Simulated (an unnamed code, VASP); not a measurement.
## Cross-check of WS2 (1T WS2 monolayer) between VASP and the unnamed code

One calculation is typed for both programs; each brings its own data sets. How far apart do they land? Of the first pair: The structure shown is the end of the unnamed-code relaxation below.

Method: plane waves, with VASP 6.6.1 beside it; PBE, in the unnamed code.

**1. Set-up**

The cell holds 3 atoms: 1 W and 2 S. Its edges and angles: a = 3.212 Å, b = 3.212 Å, c = 16.080 Å, α = 90.0°, β = 90.0°, γ = 120.0°. As first built, before any earlier steps moved the atoms or strained the cell (in the runner's words): own sheet built from covalent radii; start for a relaxation. Vacuum lies along c.

**2. The unnamed code: relaxation, PBE**

The unnamed code runs on its default PAW (the set named soft_2) files.

This run makes the geometry at which the two programs are then compared.

The input, input.yaml:

```yaml
crystal:
  lattice:
    - [3.2420234256, 0.0, 0.0]
    - [-1.6210117128, 2.8076746462, 0.0]
    - [0.0, 0.0, 16.08]
  atoms:
    - { symbol: W, position: [0.0, 0.0, 0.5] }
    - { symbol: S, position: [0.3333333333, 0.6666666667, 0.5964760051] }
    - { symbol: S, position: [0.6666666667, 0.3333333333, 0.4035239949] }
kpoints:
  mp_grid: { grid: [8, 8, 1] }
scf:
  occupations: { method: fermi_dirac, width: 0.05 }
  max_iter: 100
hamiltonian:
  xc: pbe
relax:
  adjacent_minimum: "off"
  f_tol: 0.01
  max_steps: 60
  cell: { fix: [c, alpha, beta] }
```

Started as:

```bash
$ dft run input.yaml --threads 4 --pin off --max-ram 10240MiB --backend cpu --events-out ev --progress --plain --runs-dir out
```

Numbers of over 12 decimals in the logs are rounded to 6 here.

The log of the run:

```text
Engine: dft, x86_64-unknown-linux-gnu
Pseudopotentials: kind: paw
Pseudopotential: W, paw, valence charge 14, recommended cutoff 420 eV (normal), W.paw
Pseudopotential: S, paw, valence charge 6, recommended cutoff 420 eV (normal), S.paw
Functional definition: PBE
  parameter kappa = 0.804
  parameter beta = 0.066725
  exchange = pbe_x(kappa = kappa, mu = beta*pi^2/3)
  correlation = pbe_c(beta = beta)
Crystal: 3 atoms, lattice volume = 146.369 Å³
Basis set: ecut = 420 eV, 2921 PW (Γ), exchange–correlation on 48×48×216 points (8 copies of the dense FFT grid, shifted against one another)
Bands: 17, of which v1, the nominal top of the filled ones, is band 13 counted from 1 (12 counted from 0)
Symmetry: 12 space group operations
Space group: P-3m1 (ITA 164), of the structure as read, at distance tolerance 5.3e-5 Å
k-points: 10 of 64
Non-local potential: W, projectors of the file, l = 0: 3, l = 1: 2, l = 2: 2, l = 3: 1
Non-local potential: S, projectors of the file, l = 0: 2, l = 1: 2, l = 2: 2
PAW form: soft (Blöchl's): semilocal exchange-correlation on the pseudo side does not see the compensation charge
PAW one-centre angular grid: W, 590 points (default); XC on 64 Gauss nodes
PAW one-centre angular grid: S, 110 points (default); XC on 64 Gauss nodes
Initial density: superposition of atomic densities (neutral atoms: chi_scale 0, normalization atom), corrected by the library's trained network
Initial wavefunctions: pseudopotential atomic-orbital guess
Functional: x = pbe(κ = 0.804, μ = 0.219515), c = pbe(β = 0.066725)
SCF iter   1: F=—  HF=-12190.525457 eV  |F-HF|=—  |Δ(HF+E_count)|=         —  Δρ=3.06e-3  dr2=9.39e-3  ethr=1.77e-3  ⟨swp⟩=9.3  Hψ=1144  notcnv=0
preconditioner: auto → LDOS  [insulator: Δε(μ)=0.153 eV  Ē_g=8.377 eV  σ=0.050 eV  W_gap=0.57  n_scr=10 (ndim 8)  ℏωp=13.0 eV  f_vac=0.593  D(μ)=2.09/eV (n_scr^D=8)  ε∞_Penn≈3.4  β→1.0]
SCF iter   2: F=—  HF=-12190.526199 eV  |F-HF|=—  |Δ(HF+E_count)|=   7.42e-4  Δρ=1.19e-3  dr2=3.05e-3  ethr=3.61e-5  ⟨swp⟩=2.4  Hψ=458  notcnv=0
SCF iter   3: F=—  HF=-12190.525640 eV  |F-HF|=—  |Δ(HF+E_count)|=   5.59e-4  Δρ=2.93e-4  dr2=1.22e-4  ethr=1.17e-5  ⟨swp⟩=2.2  Hψ=262  notcnv=0
SCF iter   4: F=—  HF=-12190.525652 eV  |F-HF|=—  |Δ(HF+E_count)|=   1.17e-5  Δρ=1.05e-4  dr2=2.07e-5  ethr=4.71e-7  ⟨swp⟩=3.0  Hψ=343  notcnv=0
SCF iter   5: F=—  HF=-12190.525593 eV  |F-HF|=—  |Δ(HF+E_count)|=   5.94e-5  Δρ=2.24e-5  dr2=4.94e-7  ethr=7.96e-8  ⟨swp⟩=2.1  Hψ=253  notcnv=0
SCF iter   6: F=-12190.525594 eV  HF=-12190.525594 eV  |F-HF|=9.34e-9  |Δ(HF+E_count)|=   1.07e-6  Δρ=4.50e-6  dr2=6.30e-8  ethr=3.85e-10  ⟨swp⟩=6.1  Hψ=770  notcnv=0
SCF 1 converged in 6 iterations: F = -12190.525594 eV  dr2 = 6.30e-8
  greatest PAW one-centre occupation: 1.000 electrons in one spin orbital (limit 2), on the W atom at site 0 (counted from 0), in its partial waves of l = 0
relax step   1: F+E_penalty+E_count = -12190.52559389 eV  Δ(F+E_penalty+E_count) = +0.000e0 eV  max|allowed force component| = 1.187e-1 eV/Å  Δτ_max = 0.0000 Å  P = -0.062 GPa  Ω = 146.369 Å³  fix = [c, alpha, beta]  reactions: c +0.404 GPa  (6 SCF iters, dr2 threshold 1.00e-7 eV, accepted)
[...]
relax step   2: F+E_penalty+E_count = -12190.53105659 eV  Δ(F+E_penalty+E_count) = -5.463e-3 eV  max|allowed force component| = 3.910e-2 eV/Å  Δτ_max = 0.0282 Å  P = -0.067 GPa  Ω = 143.483 Å³  energy of the carried Pulay correction = +1.819e-4 eV  fix = [c, alpha, beta]  reactions: c -0.138 GPa  (5 SCF iters, dr2 threshold 3.00e-7 eV, accepted)
[...]
relax step   3: F+E_penalty+E_count = -12190.53117363 eV  Δ(F+E_penalty+E_count) = -1.170e-4 eV  max|allowed force component| = 2.300e-3 eV/Å  Δτ_max = 0.0040 Å  P = +0.006 GPa  Ω = 143.698 Å³  energy of the carried Pulay correction = +1.682e-4 eV  fix = [c, alpha, beta]  reactions: c +0.009 GPa  (4 SCF iters, dr2 threshold 9.55e-8 eV, accepted)
[...]
relax step   4: F+E_penalty+E_count = -12190.53101230 eV  Δ(F+E_penalty+E_count) = +1.613e-4 eV  max|allowed force component| = 2.461e-3 eV/Å  Δτ_max = 0.0000 Å  P = +0.006 GPa  Ω = 143.698 Å³  fix = [c, alpha, beta]  reactions: c +0.009 GPa  stress off target by 5.34e-3 GPa on what of the cell is left free  SCF on the basis re-selected at this cell (its energy is not comparable with the rows above)  (5 SCF iters)
basis re-selected at this cell: Δ(F+E_penalty+E_count) = +1.613e-4 eV, ΔP = +0.000 GPa vs the last step (what re-selecting the basis moved, of the pressure what is left beyond the Pulay correction that the steps carried, after the strain that the cell walked since its last selection, with what the two solves' SCF thresholds leave and, on support functions, any second-order correction that the steps lacked; it is no m [...]
SCF converged after 5 iterations
Free energy (F): -12190.531012 eV
Harris-Foulkes:  -12190.531012 eV  (|F-HF|=2.73e-11)
Internal energy: -12190.512849 eV  (E = F + TS)
E sigma→0 (E₀):  -12190.521931 eV
Entropy (-TS):   -0.018163 eV (-6.054 meV/atom)
Fermi energy:    1.412396 eV
--- Per-component energies (eV) ---
  E_band       = -459.821395
  E_kinetic    = 664.189339
  E_local      = -11221.925987  (includes V_loc(G=0)·N_el)
  E_nonlocal   = 57.550487
  E_hartree    = 5294.420320
  E_xc         = -460.963107
  E_vxc        = -413.420387  (∫ρ·V_xc dr)
  E_paw        = -9763.088684  (= ΣΔE_a)
  E_vpaw       = -135.055052  (= ΣTr[D̂ρ^β])
  E_aug_tail   = -0.000057  (compensation charges beyond the density's cutoff)
  E_ewald      = 3239.304840
  E_smearing   = -0.018163  (= −TS)
  E_closure    = -0.000000  (closes the sum)
  Σ components = -12190.531012   (vs F -12190.531012, Δ=0.00e0)
--- Forces (eV/Å), atoms counted from 1 ---
  atom   1  W     -0.00000000     0.00000000     0.00000000
  atom   2  S      0.00000000     0.00000000     0.00246125
  atom   3  S     -0.00000000    -0.00000000    -0.00246125
  max |Σ_I F_I| component: 4.63e-18 eV/Å
--- Stress (GPa, compression-positive) ---
        0.005343       0.000000       0.000000
        0.000000       0.005343      -0.000000
        0.000000      -0.000000       0.008738
  P = ⅓ Tr σ = 0.0065 GPa (0.065 kbar)
--- Relaxed structure (3 steps of the walk, 3 accepted, 1 SCFs on fresh bases) ---
  F+E_penalty+E_count = -12190.53101230 eV   max|allowed force component| = 2.461e-3 eV/Å   (the final SCF, on the basis selected at the relaxed cell)
  cell:  # Å, volume = 143.6979 Å³
    - [3.212305, 0.0, 0]
    - [-1.606153, 2.781938, 0]
    - [0, 0, 16.08]
  atoms:
    - { symbol: W, position: [0, 0, 0.5] }
    - { symbol: S, position: [0.333333, 0.666667, 0.597977] }
    - { symbol: S, position: [0.666667, 0.333333, 0.402023] }
```

It took 3.6 s on 4 threads of Intel Xeon at 2.70GHz, shared host; peak memory 0.43 GiB.

The column dr2 measures how far the density is from self-consistency, as an energy; F and HF (Harris–Foulkes) agree once it is small.

**3. VASP: single point, PBE, cell relaxed in part, pair 1**

The same cell, functional, mesh and smearing now go to VASP, with its own data sets.

Lines of VASP's logs that name or quote its potential files are left out.

The input, INCAR:

```
SYSTEM = WS2
PREC = Accurate
ENCUT = 600
EDIFF = 1E-06
NELM = 120
ISMEAR = -1
SIGMA = 0.05
LREAL = .FALSE.
ALGO = Normal
GGA = PE
NBANDS = 15
LASPH = .TRUE.
LORBIT = 11
LWAVE = .FALSE.
LCHARG = .FALSE.
ISIF = 2
GGA_COMPAT = .FALSE.
```

The input, POSCAR:

```
WS2
1.0
    3.2123053783      0.0000000000      0.0000000000
   -1.6061526891      2.7819380623      0.0000000000
    0.0000000000      0.0000000000     16.0800000000
W S
1 2
Direct
    0.0000000000      0.0000000000      0.5000000000
    0.3333333333      0.6666666667      0.5979773239
    0.6666666667      0.3333333333      0.4020226761
```

The input, KPOINTS:

```
Automatic mesh
0
Gamma
8 8 1
0 0 0
```

Potentials, in the order of the species: W and S (PBE family, release 64).

Started as:

```bash
$ mpirun -np 1 vasp_std
```

The log of the run:

```text
[banner, memory and clock lines left out]
running    1 mpi-ranks, on    1 nodes
 distrk:  each k-point on    1 cores,    1 groups
 distr:  one band on    1 cores,    1 groups

 POSCAR found type information on POSCAR W S
 POSCAR found :  2 types and       3 ions
 LDA part: xc-table for (Slater+PW92), standard interpolation
 POSCAR, INCAR and KPOINTS ok, starting setup
 FFT: planning ... GRIDC
 FFT: planning ... GRID_SOFT
 FFT: planning ... GRID
 WAVECAR not read
 entering main loop
       N       E                     dE             d eps       ncg     rms          rms(c)
DAV:   1     0.123469641301E+03    0.12347E+03   -0.69387E+03   300   0.102E+03
DAV:   2    -0.120428831518E+02   -0.13551E+03   -0.12841E+03   485   0.198E+02
DAV:   3    -0.242014513265E+02   -0.12159E+02   -0.11972E+02   419   0.644E+01
DAV:   4    -0.244400996170E+02   -0.23865E+00   -0.23811E+00   405   0.107E+01
DAV:   5    -0.244477085729E+02   -0.76090E-02   -0.76085E-02   423   0.176E+00    0.255E+01
DAV:   6    -0.231164790817E+02    0.13312E+01   -0.44963E+00   456   0.153E+01    0.115E+01
DAV:   7    -0.229841839649E+02    0.13230E+00   -0.19914E+00   379   0.110E+01    0.677E+00
DAV:   8    -0.228179030224E+02    0.16628E+00   -0.27891E-01   377   0.464E+00    0.929E-01
DAV:   9    -0.228186715487E+02   -0.76853E-03   -0.46493E-02   412   0.143E+00    0.402E-01
DAV:  10    -0.228168227767E+02    0.18488E-02   -0.56911E-03   413   0.553E-01    0.184E-01
DAV:  11    -0.228166142053E+02    0.20857E-03   -0.74694E-04   398   0.216E-01    0.674E-02
DAV:  12    -0.228163757109E+02    0.23849E-03   -0.47814E-04   399   0.145E-01    0.552E-02
DAV:  13    -0.228163685100E+02    0.72009E-05   -0.40073E-05   370   0.577E-02    0.448E-02
DAV:  14    -0.228164266504E+02   -0.58140E-04   -0.48497E-05   328   0.398E-02    0.360E-02
DAV:  15    -0.228164480701E+02   -0.21420E-04   -0.10947E-05   406   0.265E-02    0.107E-02
DAV:  16    -0.228165082564E+02   -0.60186E-04   -0.82165E-06   377   0.128E-02    0.704E-03
DAV:  17    -0.228165140897E+02   -0.58333E-05   -0.20548E-07   326   0.339E-03    0.395E-03
DAV:  18    -0.228165580836E+02   -0.43994E-04   -0.26184E-06   295   0.567E-03    0.232E-03
DAV:  19    -0.228165630181E+02   -0.49345E-05   -0.19008E-07   326   0.194E-03    0.608E-04
DAV:  20    -0.228165655764E+02   -0.25583E-05   -0.13220E-07   270   0.137E-03    0.701E-04
DAV:  21    -0.228165659629E+02   -0.38649E-06   -0.16988E-08   276   0.595E-04
   1 F= -.22816566E+02 E0= -.22807747E+02  d E =-.176377E-01
```

Hardware: 1 MPI rank of Intel Xeon 6975P-C (Granite Rapids), shared host.

Parts of OUTCAR (step 3):

```text
ion  position               nearest neighbor table
   1  0.000  0.000  0.500-   2 2.43   3 2.43   2 2.43   3 2.43   3 2.43   2 2.43
   2  0.333  0.667  0.598-   1 2.43   1 2.43   1 2.43
   3  0.667  0.333  0.402-   1 2.43   1 2.43   1 2.43

  LATTYP: Found a hexagonal cell.
 ALAT       =     3.2123053783
 C/A-ratio  =     5.0057507324

 Subroutine GETGRP returns: Found 12 space group operations
 (whereof 12 operations were pure point group operations)

The static configuration has the point symmetry D_3d.

 Found     10 irreducible k-points:

   k-points           NKPTS =     10   k-points in BZ     NKDIM =     10   number of bands    NBANDS=     15

   dimension x,y,z NGX =    28 NGY =   28 NGZ =  128
   dimension x,y,z NGXF=    56 NGYF=   56 NGZF=  256

   ENCUT  =  600.0 eV  44.10 Ry    6.64 a.u.   6.42  6.42 32.12*2*pi/ulx,y,z

   NELECT =      18.0000    total number of electrons

 k-points in reciprocal lattice and weights: Automatic mesh
   0.00000000  0.00000000  0.00000000       0.016
   0.12500000 -0.00000000  0.00000000       0.094
   0.25000000 -0.00000000  0.00000000       0.094
   0.37500000 -0.00000000  0.00000000       0.094
   0.50000000 -0.00000000  0.00000000       0.047
   0.12500000  0.12500000  0.00000000       0.094
   0.25000000  0.12500000  0.00000000       0.188
   0.37500000  0.12500000  0.00000000       0.188
   0.25000000  0.25000000  0.00000000       0.094
   0.37500000  0.25000000  0.00000000       0.094

 average (electrostatic) potential at core
       1 -47.3152       2 -92.9072       3 -92.9072

 E-fermi :  -0.5579

 k-point     1 :       0.0000    0.0000    0.0000
  band No.  band energies     occupation
    ...
      7      -1.4567      2.00000
      8      -1.4229      2.00000
      9      -1.4229      2.00000
     10      -1.1458      1.99998
     11      -1.1458      1.99998
     12       2.7678      0.00000
     13       2.7678      0.00000
     14       3.5884      0.00000
     15       3.9603      0.00000

 k-point     2 :       0.1250   -0.0000    0.0000
  band No.  band energies     occupation
    ...
      5      -4.6385      2.00000
      6      -3.3646      2.00000
      7      -2.9680      2.00000
      8      -2.3133      2.00000
      9      -1.5691      2.00000
     10      -0.4417      0.17823
     11      -0.2697      0.00625
     12       2.1631      0.00000
     13       2.7005      0.00000
     14       3.9714      0.00000
    ...

 k-point     3 :       0.2500   -0.0000    0.0000
  band No.  band energies     occupation
    ...
      5      -5.2289      2.00000
      6      -4.5372      2.00000
      7      -3.1887      2.00000
      8      -2.7976      2.00000
      9      -2.1313      2.00000
     10       0.1089      0.00000
     11       0.3048      0.00000
     12       2.2336      0.00000
     13       2.8137      0.00000
     14       4.8678      0.00000
    ...

  Total       -0.2560983     -0.2560983     -0.1900508     -0.0000000      0.0000000     -0.0000000
  in kB       -2.8554002     -2.8554002     -2.1189946     -0.0000000      0.0000000     -0.0000000
  external PRESSURE =      -2.6099317 kB  Pullay stress =       0.0000000 kB

  energy-cutoff  :      600.00
  volume of cell :      143.70
      direct lattice vectors                 reciprocal lattice vectors
     3.212305378  0.000000000  0.000000000     0.311302906  0.179730817  0.000000000
    -1.606152689  2.781938062  0.000000000     0.000000000  0.359461633  0.000000000
     0.000000000  0.000000000 16.080000000     0.000000000  0.000000000  0.062189055

 POSITION                                       TOTAL-FORCE (eV/Angst)
 -----------------------------------------------------------------------------------
      0.00000      0.00000      8.04000        -0.000000      0.000000      0.000000
     -0.00000      1.85463      9.61548        -0.000000     -0.000000     -0.057454
      1.60615      0.92731      6.46452         0.000000      0.000000      0.057454
 -----------------------------------------------------------------------------------
    total drift:                                0.000000     -0.000000      0.000000

  FREE ENERGIE OF THE ION-ELECTRON SYSTEM (eV)
  ---------------------------------------------------
  free  energy   TOTEN  =       -22.8165659629 eV

  energy  without entropy=      -22.7989282749  energy(sigma->0) =      -22.80774712

 total charge
# of ion       s       p       d       tot
------------------------------------------
    1        0.560   0.678   4.140   5.378
    2        1.361   2.338   0.000   3.698
    3        1.361   2.338   0.000   3.698
--------------------------------------------------
tot          3.282   5.353   4.140  12.774

[... 3 further parts left out ...]
```

This run has no spin polarisation, so a moment on W, if there is one, isn't seen. The data set W keeps the semicore shell frozen, which is cheaper and a little less accurate.

**4. Side by side**

Known differences besides the potentials themselves: the data sets hold 26 valence electrons in the unnamed code (on its default PAW (the set named soft_2) files) and 18 in VASP; the cutoff is 420 eV in the unnamed code and 600 eV in VASP; the unnamed code's pressure holds a Pulay correction, VASP's none. Total energies have different zeros and are not compared.

Compared:

```
      quantity  unnamed  VASP  difference
pressure (GPa)    0.01  -0.26       +0.27
```

Forces (eV/Å; atoms numbered as in POSCAR):

```
atom       unnamed x, y, z          VASP x, y, z
  W1   0.000, 0.000, 0.000   0.000, 0.000, 0.000
  S2   0.000, 0.000, 0.002  0.000, 0.000, -0.057
  S3  0.000, 0.000, -0.002   0.000, 0.000, 0.057
```

The forces differ by 28 meV/Å r.m.s., where the r.m.s. force is 0.001 eV/Å in the unnamed code and 0.027 eV/Å in VASP: the atoms lie near their places of rest in the unnamed code, so a percentage would say little (all taken over all components). Where the cell holds vacuum, a pressure given here is an average over it and none of the material.

**5. The unnamed code: relaxation, PBE**

The two programs are compared at the cell with which this relaxation starts, whose forces are those of its first step.

The structure compared here is the start of the unnamed-code relaxation; VASP solves that cell, so the two are compared at the walk's first step.

The input, input.yaml:

```yaml
crystal:
  lattice:
    - [3.66324, 0.0, 0.0]
    - [-1.83162, 3.172459, 0.0]
    - [0.0, 0.0, 16.08]
  atoms:
    - { symbol: W, position: [0.0, 0.0, 0.5] }
    - { symbol: S, position: [0.33333333, 0.66666667, 0.59580923] }
    - { symbol: S, position: [0.66666667, 0.33333333, 0.40419077] }
kpoints:
  mp_grid: { grid: [5, 5, 1] }
scf:
  occupations: { method: fermi_dirac, width: 0.05 }
  max_iter: 100
hamiltonian:
  xc: pbe
relax:
  adjacent_minimum: "off"
  f_tol: 0.05
  max_steps: 40
  cell: { fix: [c, alpha, beta] }
```

Started as:

```bash
$ dft run input.yaml --threads 4 --pin off --max-ram 10240MiB --backend cpu --events-out ev --progress --plain --runs-dir out
```

The log of the run:

```text
[...]
Crystal: 3 atoms, lattice volume = 186.873 Å³
Basis set: ecut = 420 eV, 3629 PW (Γ), exchange–correlation on 50×50×216 points (8 copies of the dense FFT grid, shifted against one another)
Bands: 17, of which v1, the nominal top of the filled ones, is band 13 counted from 1 (12 counted from 0)
Symmetry: 12 space group operations
[...]
k-points: 5 of 25
[...]
0.000000      -0.000000      -0.009325
  P = ⅓ Tr σ = -0.0066 GPa (-0.066 kbar)
--- Relaxed structure (6 steps of the walk, 6 accepted, 1 SCFs on fresh bases) ---
[...]
cell:  # Å, volume = 146.3690 Å³
    - [3.242023, 0, 0]
    - [-1.621012, 2.807675, 0]
    - [0, 0, 16.08]
  atoms:
    - { symbol: W, position: [0, 0, 0.500000] }
    - { symbol: S, position: [0.333333, 0.666667, 0.596476] }
    - { symbol: S, position: [0.666667, 0.333333, 0.403524] }
[key lines of the parts left out:]
SCF converged after 7 iterations
Free energy (F): -12190.516334 eV
Fermi energy:    0.942890 eV
```

The job ended after 15 s (4 threads of Intel Xeon at 2.70GHz, shared host; peak memory 0.45 GiB).

(Continued in part 2 of 2.)

[Lines on the potential files, build, host, timing and source positions are cut from VASP's logs without a mark.]

[Logs are printed without paths, hosts, clocks, repeated set-up lines and the standing remarks that a program may print on its own settings, such as how far it seeks lower states.]

[Hosts, paths, dates, database ids (printed as entryN), source tags and the programs' standing remarks are cut or masked in the printed files.]

[VASP runs that did not converge can be left out without a line of their own.]
